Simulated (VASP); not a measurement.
Enthalpies of BBi, a hypothetical compound, started in several structure types, each of which keeps its space group, in meV/atom over the zinc blende form. Method: PBEsol GGA, VASP's PBE PAW potentials (set 64) (plane waves, no spin–orbit coupling; VASP 6.6.1).

```json
[
 {"P (GPa)": "0", "NiAs type": "443", "wurtzite": "8", "rock salt": "358", "zinc blende": "0", "CsCl type": "747"},
 {"P (GPa)": "5", "NiAs type": "379", "wurtzite": "7", "rock salt": "282", "zinc blende": "0", "CsCl type": "686"},
 {"P (GPa)": "10", "NiAs type": "312", "wurtzite": "5", "rock salt": "210", "zinc blende": "0", "CsCl type": "626"},
 {"P (GPa)": "20", "NiAs type": "189", "wurtzite": "1", "rock salt": "76", "zinc blende": "0", "CsCl type": "504"},
 {"P (GPa)": "30", "NiAs type": "72", "wurtzite": "-2", "rock salt": "-46", "zinc blende": "0", "CsCl type": "395"},
 {"P (GPa)": "45", "NiAs type": "-82", "wurtzite": "-7", "rock salt": "-214", "zinc blende": "0", "CsCl type": "245"}
]
```

Which of these forms is stable at each pressure?

The zinc blende form is lowest at zero pressure; wurtzite takes over from zinc blende near 24 GPa; rock salt takes over from wurtzite near 26 GPa (by linear interpolation, static lattice, among these forms alone). Between 20 and 30 GPa wurtzite and zinc blende lie within 2 meV/atom of each other, too close to be sure of their order, so the narrow wurtzite range may not be real. The change to rock salt near 26 GPa is clear.

Structures that changed their space group on the way, and pressures that one of them lacks, are left out.
